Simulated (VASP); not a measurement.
Method: PBE GGA, VASP's PBE PAW potentials (set 64) (plane waves; VASP).

VASP input:

### KPOINTS
```
k-points along high-symmetry lines
15
Line-mode
Reciprocal
  0.000000   0.000000   0.000000 ! GAMMA
 -0.500000  -0.500000   0.000000 ! X

 -0.500000  -0.500000   0.000000 ! X
 -0.375000  -0.375000   0.250000 ! U

 -0.375000  -0.000000   0.375000 ! K
  0.000000   0.000000   0.000000 ! GAMMA

  0.000000   0.000000   0.000000 ! GAMMA
 -0.000000  -0.000000   0.500000 ! L

 -0.000000  -0.000000   0.500000 ! L
 -0.500000  -0.250000   0.250000 ! W

 -0.500000  -0.250000   0.250000 ! W
 -0.500000  -0.500000   0.000000 ! X
```

**POSCAR**
```
GaSb
1
    0.0000000000     3.1096801953     3.1096801953
    3.1096801953     0.0000000000     3.1096801953
    3.1096801953     3.1096801953     0.0000000000
Ga Sb
1 1
Direct
  0.0000000000   0.0000000000   0.0000000000
  0.2500000000   0.2500000000   0.2500000000
```

**INCAR**
```
SYSTEM = GaSb
PREC = Accurate
ENCUT = 520
EDIFF = 1E-7
NELM = 100
ALGO = Normal
LREAL = .FALSE.
LASPH = .TRUE.
ISMEAR = 0
SIGMA = 0.05
GGA = PE
LMAXMIX = 4
LWAVE = .FALSE.
LCHARG = .FALSE.
LORBIT = 11
ICHARG = 11
```

POTCAR, in this order: Ga_d Sb (PBE.64 set). Program: vasp_std. Read from the step before: CHGCAR.

Output

File OUTCAR:
```
 ion  position               nearest neighbor table
   1  0.000  0.000  0.000-   2 2.69   2 2.69   2 2.69   2 2.69
   2  0.250  0.250  0.250-   1 2.69   1 2.69   1 2.69   1 2.69
  LATTYP: Found a face centered cubic cell.
 ALAT       =     6.2193603906
 Subroutine PRICEL returns:
 Original cell was already a primitive cell.
 Subroutine GETGRP returns: Found 24 space group operations
The static configuration has the point symmetry T_d .
The dynamic configuration has the point symmetry T_d .
 Subroutine INISYM returns: Found 24 space group operations
   k-points           NKPTS =     90   k-points in BZ     NKDIM =     90   number of bands    NBANDS=     13
   number of dos      NEDOS =    301   number of ions     NIONS =      2
   total plane-waves  NPLWV =  46656
   dimension x,y,z NGX =    36 NGY =   36 NGZ =   36
   dimension x,y,z NGXF=    72 NGYF=   72 NGZF=   72
   ions per type =               1   1
   PREC   = accura    normal or accurate (medium, high low for compatibility)
   ISTART =      0    job   : 0-new  1-cont  2-samecut
   ICHARG =     11    charge: 1-file 2-atom 10-const
   ISPIN  =      1    spin polarized calculation?
   LNONCOLLINEAR =      F non collinear calculations
   LSORBIT =      F    spin-orbit coupling
   INIWAV =      1    electr: 0-lowe 1-rand  2-diag
   ENCUT  =  520.0 eV  38.22 Ry    6.18 a.u.   8.18  8.18  8.18*2*pi/ulx,y,z
   NELM   =    100;   NELMIN=  2; NELMDL= -5     # of ELM steps
   EDIFF  = 0.1E-06   stopping-criterion for ELM
   LREAL  =      F    real-space projection
   NLSPLINE    = F    spline interpolate recip. space projectors
   LMAXMIX     =    4 max onsite mixed and CHGCAR
   VOSKOWN=      0    Vosko Wilk Nusair interpolation
   EDIFFG = 0.1E-05   stopping-criterion for IOM
   NSW    =      0    number of steps for IOM
   NBLOCK =      1;   KBLOCK =      1    inner block; outer block
   IBRION =     -1    ionic relax: 0-MD 1-quasi-New 2-CG
   NFREE  =      0    steps in history (QN), initial steepest desc. (CG)
   ISIF   =      2    stress and relaxation
   ISYM   =      2    0-nonsym 1-usesym 2-fastsym
   TEIN   =    0.0    initial temperature
   TEBEG  =    0.0;   TEEND  =   0.0 temperature during run
...
```

**OSZICAR**
```
       N       E                     dE             d eps       ncg     rms          rms(c)
DAV:   1     0.787117615825E+02    0.78712E+02   -0.88055E+03  2356   0.167E+03
DAV:   2    -0.681634912903E-01   -0.78780E+02   -0.76196E+02  2655   0.311E+02
DAV:   3    -0.582961442469E+01   -0.57615E+01   -0.56478E+01  2905   0.717E+01
DAV:   4    -0.593343497377E+01   -0.10382E+00   -0.10362E+00  2780   0.108E+01
DAV:   5    -0.593625387421E+01   -0.28189E-02   -0.28188E-02  2975   0.156E+00
DAV:   6    -0.593639150578E+01   -0.13763E-03   -0.13763E-03  3269   0.294E-01
DAV:   7    -0.593639238623E+01   -0.88045E-06   -0.87995E-06  3046   0.237E-02
DAV:   8    -0.593639239505E+01   -0.88285E-08   -0.92172E-08  2235   0.284E-03
   1 F= -.59363924E+01 E0= -.59348939E+01  d E =-.299708E-02
```

**OUTCAR**
```
 val. band max:        4.3785660536   @ k =   0.0000   0.0000   0.0000

 cond. band min:       4.6840480250   @ k =   0.0000   0.0000   0.5000



 k-point     1 :       0.0000    0.0000    0.0000
  band No.  band energies     occupation
      1     -10.5649      2.00000
      2     -10.5649      2.00000
      3     -10.5649      2.00000
      4     -10.5223      2.00000
      5     -10.5223      2.00000
      6      -6.7658      2.00000
      7       4.0713      2.00000
      8       4.3786      1.43551
      9       4.3786      1.43549
     10       4.3786      1.43549
     11       7.1672      0.00000
     12       7.1672      0.00000
     13       7.1672      0.00000

 k-point     2 :      -0.0357   -0.0357    0.0000
  band No.  band energies     occupation
      1     -10.5654      2.00000
      2     -10.5646      2.00000
      3     -10.5646      2.00000
      4     -10.5224      2.00000
      5     -10.5223      2.00000
      6      -6.7493      2.00000
      7       3.6368      2.00000
      8       4.3115      1.98659
      9       4.3115      1.98659
     10       4.8013      0.00000
     11       7.1136      0.00000
     12       7.2559      0.00000
     13       7.2559      0.00000

 k-point     3 :      -0.0714   -0.0714    0.0000
  band No.  band energies     occupation
      1     -10.5670      2.00000
      2     -10.5639      2.00000
      3     -10.5639      2.00000
      4     -10.5227      2.00000
      5     -10.5221      2.00000
      6      -6.6998      2.00000
      7       3.0773      2.00000
      8       4.1332      2.00000
      9       4.1332      2.00000
     10       5.3153      0.00000
     11       6.9807      0.00000
     12       7.4988      0.00000
     13       7.4988      0.00000

 k-point     4 :      -0.1071   -0.1071    0.0000
  band No.  band energies     occupation
      1     -10.5694      2.00000
      2     -10.5627      2.00000
      3     -10.5627      2.00000
      4     -10.5231      2.00000
...
```

The density is held fixed in this step, so its total energy and stress have no physical meaning. Unless said otherwise, spin-orbit coupling is left out, though it shifts the bands of the heavy elements here.

The compound is GaSb in the zinc blende structure. It was relaxed first, which changed the volume by +6 %. PBE gives it no gap here, though real GaSb is a semiconductor: at Γ the s-like conduction band (band 7) has dropped below the threefold p-like level (bands 8 to 10), which the 18 electrons fill only in part. The "val. band max" and "cond. band min" lines therefore don't enclose a gap.
